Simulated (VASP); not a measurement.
A convergence study with VASP on Fe₃Si (space group Fm-3m): one setting is varied, all else stays as given below, so the limit is that of these other settings.

```
CELL_PARAMETERS angstrom
      0.00000     2.81370     2.81370
      2.81370     0.00000     2.81370
      2.81370     2.81370     0.00000
ATOMIC_POSITIONS crystal
  Fe 0.75000 0.75000 0.75000
  Fe 0.25000 0.25000 0.25000
  Fe 0.50000 0.50000 0.50000
  Si 0.00000 0.00000 0.00000
```

Method: PBEsol GGA, VASP's PBE PAW potentials (set 64) (plane waves; VASP). The tightest run used: 550 eV cut-off, 19×19×19 Γ-centred mesh, first-order Methfessel-Paxton smearing of 0.10 eV, potentials Fe Si.

| setting | E (eV/atom) | pressure (GPa) | moment (μB) | irreducible k-points |
|---|---|---|---|---|
| 1×1×1 mesh | -7.5140 | -26.37 | 4.000 | 1 |
| 2×2×2 mesh | -8.5030 | -5.89 | 6.498 | 3 |
| 3×3×3 mesh | -8.4941 | -12.49 | 4.656 | 4 |

These are the cheaper rows. Estimate the results at 19×19×19 mesh, and how far the last row shown lies from them.

| quantity | tightest run | last row shown is off by |
|---|---|---|
| E (eV/atom) | -8.5005 | 0.0064 |
| pressure (GPa) | -10.87 | -1.62 |
| moment (μB) | 5.097 | -0.441 |

The structure comes from a computed database's Fe3Si entry (Fm-3m); how it stands against other phases isn't given here. The cell was not relaxed at this level.
